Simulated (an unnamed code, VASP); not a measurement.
# AlN in two plane-wave programs

Aim: how closely do two programs agree when they are given the same cell, functional and k mesh? Of the first pair: The structure shown is the start of the unnamed-code relaxation below; VASP solves that cell, so the two are compared at the walk's first step.

Program: the unnamed code. Level of theory: plane waves, with VASP 6.6.1 beside it; PBE. Results are calculated unless marked as measured.

## Step 1: The starting structure

Symmetry: P6_3mc, No. 186, hexagonal system. The conventional cell has a = 3.220 Å, b = 3.220 Å, c = 4.919 Å, α = 90.00°, β = 90.00°, γ = 120.00°. Nearest to Al lie 4 N at 1.88 to 1.95 Å. Nearest to N lie 4 Al at 1.88 to 1.95 Å. Farther neighbours and most contacts between anions are not listed.

As a file:

```cif
data_structure
_symmetry_space_group_name_H-M 'P6_3mc'
_symmetry_Int_Tables_number 186
_cell_length_a 3.2200
_cell_length_b 3.2200
_cell_length_c 4.9190
_cell_angle_alpha 90.000
_cell_angle_beta 90.000
_cell_angle_gamma 120.000
_cell_volume 44.17
loop_
_atom_site_label
_atom_site_type_symbol
_atom_site_symmetry_multiplicity
_atom_site_Wyckoff_symbol
_atom_site_fract_x
_atom_site_fract_y
_atom_site_fract_z
_atom_site_occupancy
Al1 Al 2 b 0.33333 0.66667 0.00000 1
N1 N 2 b 0.33333 0.66667 0.38200 1
```

## Step 2: unnamed code: relaxation, PBE

The unnamed code runs on its default PAW (the set named soft_2) files.

The two programs are compared at the cell with which this relaxation starts, whose forces are those of its first step.

input.yaml

```yaml
crystal:
  lattice:
    - [3.22, 0.0, 0.0]
    - [-1.61, 2.7886018002, 0.0]
    - [0.0, 0.0, 4.9189584665]
  atoms:
    - { symbol: Al, position: [0.3333333333, 0.6666666667, 0.0] }
    - { symbol: "N", position: [0.3333333333, 0.6666666667, 0.382] }
    - { symbol: Al, position: [0.6666666667, 0.3333333333, 0.5] }
    - { symbol: "N", position: [0.6666666667, 0.3333333333, 0.882] }
kpoints:
  mp_grid: { grid: [8, 8, 6] }
scf:
  occupations: { method: fixed }
  max_iter: 120
hamiltonian:
  xc: pbe
output: {}
relax:
  f_tol: 0.01
  max_steps: 40
  cell: { fix: [a, b, angles] }
```

The run is started by

```sh
$ dft run input.yaml --threads 4 --pin off --max-ram 8192MiB --backend cpu --events-out ev --progress --plain --runs-dir out
```

Numbers of over 12 decimals in the logs are rounded to 6 here.

The program printed:

```text
Engine: dft, aarch64-unknown-linux-gnu
Pseudopotentials: kind: paw
Pseudopotential: Al, paw, valence charge 3, recommended cutoff 420 eV (normal), Al.paw
Pseudopotential: N, paw, valence charge 5, recommended cutoff 420 eV (normal), N.paw
Functional definition: PBE
  parameter kappa = 0.804
  parameter beta = 0.066725
  exchange = pbe_x(kappa = kappa, mu = beta*pi^2/3)
  correlation = pbe_c(beta = beta)
Crystal: 4 atoms, lattice volume = 44.169 Å³
Basis set: ecut = 420 eV, 881 PW (Γ), exchange–correlation on 48×48×72 points (8 copies of the dense FFT grid, shifted against one another)
Bands: 12, of which v1, the nominal top of the filled ones, is band 8 counted from 1 (7 counted from 0)
Symmetry: 12 space group operations
Space group: P63mc (ITA 186), of the structure as read, at distance tolerance 3.5e-5 Å
k-points: 40 of 384 (time reversal used)
Non-local potential: Al, projectors of the file, l = 0: 2, l = 1: 2, l = 2: 1
Non-local potential: N, projectors of the file, l = 0: 2, l = 1: 2, l = 2: 1
PAW form: soft (Blöchl's): semilocal exchange-correlation on the pseudo side does not see the compensation charge
PAW one-centre angular grid: Al, 110 points (default); XC on 64 Gauss nodes
PAW one-centre angular grid: N, 110 points (default); XC on 64 Gauss nodes
Initial density: superposition of atomic densities (neutral atoms: chi_scale 0, normalization atom), corrected by the library's trained network
Initial wavefunctions: pseudopotential atomic-orbital guess
Functional: x = pbe(κ = 0.804, μ = 0.219515), c = pbe(β = 0.066725)
SCF iter   1: F=—  HF=-1848.398419 eV  |F-HF|=—  |Δ(HF+E_count)|=         —  Δρ=9.55e-4  dr2=1.32e-4  ethr=1.77e-3  ⟨swp⟩=5.0  Hψ=2657  notcnv=0  defer=66
preconditioner: auto → none  [insulator: Δε(μ)=3.600 eV  Ē_g=12.673 eV  n_scr=8 (ndim 8)  ℏωp=22.3 eV  f_vac=0.000  ε∞_Penn≈4.1]
SCF iter   2: F=—  HF=-1848.398694 eV  |F-HF|=—  |Δ(HF+E_count)|=   2.75e-4  Δρ=4.79e-4  dr2=2.77e-5  ethr=8.28e-7  ⟨swp⟩=2.5  Hψ=1174  notcnv=0  defer=80
SCF iter   3: F=—  HF=-1848.398559 eV  |F-HF|=—  |Δ(HF+E_count)|=   1.36e-4  Δρ=1.96e-4  dr2=1.46e-5  ethr=1.73e-7  ⟨swp⟩=2.1  Hψ=803  notcnv=0  defer=66
iter 4 did not close the SCF: its close was put off for the readings that it lacked (scf_convergence_deferred on its scf_iter line)
SCF iter   4: F=-1848.398560 eV  HF=-1848.398559 eV  |F-HF|=1.64e-7  |Δ(HF+E_count)|=   7.98e-7  Δρ=2.15e-5  dr2=7.29e-8  ethr=9.12e-8  ⟨swp⟩=2.1  Hψ=723  notcnv=0  defer=79
iter 5 did not close the SCF: its close was put off for the readings that it lacked (scf_convergence_deferred on its scf_iter line)
SCF iter   5: F=-1848.398560 eV  HF=-1848.398560 eV  |F-HF|=1.26e-8  |Δ(HF+E_count)|=   1.64e-7  Δρ=6.34e-6  dr2=6.55e-9  ethr=4.56e-10  ⟨swp⟩=2.2  Hψ=723  notcnv=0  defer=80
SCF iter   6: F=-1848.398560 eV  HF=-1848.398560 eV  |F-HF|=8.50e-11  |Δ(HF+E_count)|=   1.39e-8  Δρ=4.68e-7  dr2=4.17e-11  ethr=4.09e-11  ⟨swp⟩=1.3  Hψ=1440  notcnv=0
SCF 1 converged in 6 iterations: F = -1848.398560 eV  dr2 = 4.17e-11
  greatest PAW one-centre occupation: 0.785 electrons in one spin orbital (limit 2), on the N atom at site 3 (counted from 0), in its partial waves of l = 0
relax step   1: F+E_penalty+E_count = -1848.39855961 eV  Δ(F+E_penalty+E_count) = +0.000e0 eV  max|allowed force component| = 4.831e-1 eV/Å  Δτ_max = 0.0000 Å  P = -6.469 GPa  Ω = 44.169 Å³  fix = [a, b, alpha, beta, gamma]  reactions: a -12.121, b -12.121 GPa  (6 SCF iters, dr2 threshold 1.00e-7 eV, accepted)
[...]
relax step   4: F+E_penalty+E_count = -1848.41699194 eV  Δ(F+E_penalty+E_count) = -9.307e-5 eV  max|allowed force component| = 2.996e-3 eV/Å  Δτ_max = 0.0014 Å  P = -7.535 GPa  Ω = 44.280 Å³  energy of the carried Pulay correction = -3.217e-4 eV  fix = [a, b, alpha, beta, gamma]  reactions: a -11.315, b -11.315 GPa  (4 SCF iters, dr2 threshold 2.78e-7 eV, accepted)
[...]
relax step   5: F+E_penalty+E_count = -1848.41728933 eV  Δ(F+E_penalty+E_count) = -2.974e-4 eV  max|allowed force component| = 2.910e-3 eV/Å  Δτ_max = 0.0000 Å  P = -7.519 GPa  Ω = 44.280 Å³  fix = [a, b, alpha, beta, gamma]  reactions: a -11.309, b -11.309 GPa  stress off target by 6.06e-2 GPa on what of the cell is left free  SCF on the basis re-selected at this cell (its energy is not comparable with the rows above)  (5 SCF iters)
[...]
relax step   6: F+E_penalty+E_count = -1848.41727264 eV  Δ(F+E_penalty+E_count) = +1.669e-5 eV  max|allowed force component| = 6.308e-5 eV/Å  Δτ_max = 0.0001 Å  P = -7.543 GPa  Ω = 44.286 Å³  energy of the carried Pulay correction = -1.812e-5 eV  fix = [a, b, alpha, beta, gamma]  reactions: a -11.313, b -11.313 GPa  (4 SCF iters, dr2 threshold 9.18e-9 eV, accepted)
[...]
relax step   7: F+E_penalty+E_count = -1848.41728795 eV  Δ(F+E_penalty+E_count) = -1.531e-5 eV  max|allowed force component| = 5.615e-5 eV/Å  Δτ_max = 0.0000 Å  P = -7.543 GPa  Ω = 44.286 Å³  fix = [a, b, alpha, beta, gamma]  reactions: a -11.313, b -11.313 GPa  stress off target by 1.71e-3 GPa on what of the cell is left free  SCF on the basis re-selected at this cell (its energy is not comparable with the rows above)  (4 SCF iters)
basis re-selected at this cell: Δ(F+E_penalty+E_count) = -1.531e-5 eV, ΔP = +0.000 GPa vs the last step (what re-selecting the basis moved, of the pressure what is left beyond the Pulay correction that the steps carried, after the strain that the cell walked since its last selection, with what the two solves' SCF thresholds leave and, on support functions, any second-order correction that the steps lacked; it is no m [...]
SCF converged after 4 iterations
Free energy (F): -1848.417288 eV
Harris-Foulkes:  -1848.417288 eV  (|F-HF|=3.64e-12)
Internal energy: -1848.417288 eV  (E = F + TS)
E sigma→0 (E₀):  -1848.417288 eV
Fermi energy:    6.784317 eV
--- Per-component energies (eV) ---
  E_band       = 22.850249
  E_kinetic    = 313.876395
  E_local      = -459.081833  (includes V_loc(G=0)·N_el)
  E_nonlocal   = 109.726525
  E_hartree    = 159.044056
  E_xc         = -202.238928
  E_vxc        = -214.078664  (∫ρ·V_xc dr)
  E_paw        = -1189.488637  (= ΣΔE_a)
  E_vpaw       = -45.680480  (= ΣTr[D̂ρ^β])
  E_aug_tail   = 0.000197  (compensation charges beyond the density's cutoff)
  E_ewald      = -580.255063
  E_smearing   = -0.000000  (= −TS)
  E_closure    = -0.000000  (closes the sum)
  Σ components = -1848.417288   (vs F -1848.417288, Δ=0.00e0)
--- Forces (eV/Å), atoms counted from 1 ---
  atom   1  Al    -0.00000000    -0.00000000    -0.00005895
  atom   2  N     -0.00000000     0.00000000     0.00005334
  atom   3  Al     0.00000000     0.00000000    -0.00005895
  atom   4  N      0.00000000    -0.00000000     0.00005334
  max |Σ_I F_I| component: 1.12e-5 eV/Å
--- Stress (GPa, compression-positive) ---
      -11.313053      -0.000000       0.000000
        0.000000     -11.313053       0.000000
        0.000000       0.000000      -0.001708
  P = ⅓ Tr σ = -7.5426 GPa (-75.426 kbar)
--- Relaxed structure (5 steps of the walk, 5 accepted, 2 SCFs on fresh bases) ---
  F+E_penalty+E_count = -1848.41728795 eV   max|allowed force component| = 5.615e-5 eV/Å   (the final SCF, on the basis selected at the relaxed cell)
  cell:  # Å, volume = 44.2859 Å³
    - [3.220000, 0, 0.0]
    - [-1.610000, 2.788602, 0.0]
    - [0.0, 0.0, 4.932003]
  atoms:
    - { symbol: Al, position: [0.333333, 0.666667, -0.00373539] }
    - { symbol: N, position: [0.333333, 0.666667, 0.385735] }
    - { symbol: Al, position: [0.666667, 0.333333, 0.496265] }
    - { symbol: N, position: [0.666667, 0.333333, 0.885735] }
```

The job ended after 2.8 s (4 threads of Arm Neoverse V2, shared host; peak memory 0.32 GiB).

## Step 3: VASP: single point, PBE, start cell, pair 1

The same cell, functional and mesh now go to VASP, with its own data sets.

Lines of VASP's logs that name or quote its potential files are left out.

INCAR

```
SYSTEM = AlN
PREC = Accurate
ENCUT = 520
EDIFF = 1E-06
NELM = 120
ISMEAR = 0
SIGMA = 0.01
LREAL = .FALSE.
ALGO = Normal
GGA = PE
NBANDS = 14
LORBIT = 11
LWAVE = .FALSE.
LCHARG = .FALSE.
ISIF = 2
LASPH = .TRUE.
GGA_COMPAT = .FALSE.
EFERMI = MIDGAP
```

POSCAR

```
AlN
1.0
    3.2200000000      0.0000000000      0.0000000000
   -1.6100000000      2.7886020000      0.0000000000
    0.0000000000      0.0000000000      4.9189580000
Al N
2 2
Direct
    0.3333333333      0.6666666667      0.0000000000
    0.6666666667      0.3333333333      0.5000000000
    0.3333333333      0.6666666667      0.3820000089
    0.6666666667      0.3333333333      0.8820000089
```

KPOINTS

```
Automatic mesh
0
Gamma
8 8 6
0 0 0
```

The projector-augmented-wave data sets are Al and N (PBE family, release 64).

The run is started by

```sh
$ mpirun -np 1 vasp_std
```

The program printed:

```text
[banner, memory and clock lines left out]
running    1 mpi-ranks, on    1 nodes
 distrk:  each k-point on    1 cores,    1 groups
 distr:  one band on    1 cores,    1 groups

 POSCAR found type information on POSCAR AlN
 POSCAR found :  2 types and       4 ions
 LDA part: xc-table for (Slater+PW92), standard interpolation
 POSCAR, INCAR and KPOINTS ok, starting setup
 FFT: planning ... GRIDC
 FFT: planning ... GRID_SOFT
 FFT: planning ... GRID
 WAVECAR not read
 entering main loop
       N       E                     dE             d eps       ncg     rms          rms(c)
DAV:   1     0.450741990806E+02    0.45074E+02   -0.72493E+03  1120   0.101E+03
DAV:   2    -0.303142776421E+02   -0.75388E+02   -0.69509E+02  1600   0.199E+02
DAV:   3    -0.342157354525E+02   -0.39015E+01   -0.38854E+01  1510   0.468E+01
DAV:   4    -0.342444472723E+02   -0.28712E-01   -0.28708E-01  1252   0.473E+00
DAV:   5    -0.342448186145E+02   -0.37134E-03   -0.37131E-03  1516   0.544E-01    0.118E+01
DAV:   6    -0.296510697631E+02    0.45937E+01   -0.13429E+01  1384   0.268E+01    0.411E+00
DAV:   7    -0.296812002978E+02   -0.30131E-01   -0.68419E-01  1216   0.596E+00    0.285E+00
DAV:   8    -0.296737107730E+02    0.74895E-02   -0.82405E-02  1348   0.276E+00    0.593E-01
DAV:   9    -0.296675289465E+02    0.61818E-02   -0.20082E-02  1492   0.103E+00    0.260E-01
DAV:  10    -0.296682558533E+02   -0.72691E-03   -0.32487E-03  1264   0.382E-01    0.148E-01
DAV:  11    -0.296681308757E+02    0.12498E-03   -0.35243E-04  1384   0.145E-01    0.320E-02
DAV:  12    -0.296681362620E+02   -0.53863E-05   -0.14039E-05  1354   0.332E-02    0.107E-02
DAV:  13    -0.296681357315E+02    0.53042E-06   -0.82852E-06  1366   0.224E-02
   1 F= -.29668136E+02 E0= -.29668136E+02  d E =0.000000E+00
```

(Continued in part 2 of 2.)

[Lines on the potential files, build, host, timing and source positions are cut from VASP's logs without a mark.]

[Logs are printed without paths, hosts, clocks, repeated set-up lines and the standing remarks that a program may print on its own settings, such as how far it seeks lower states.]

[Hosts, paths, dates, database ids (printed as entryN), source tags and the programs' standing remarks are cut or masked in the printed files.]

[VASP runs that did not converge can be left out without a line of their own.]
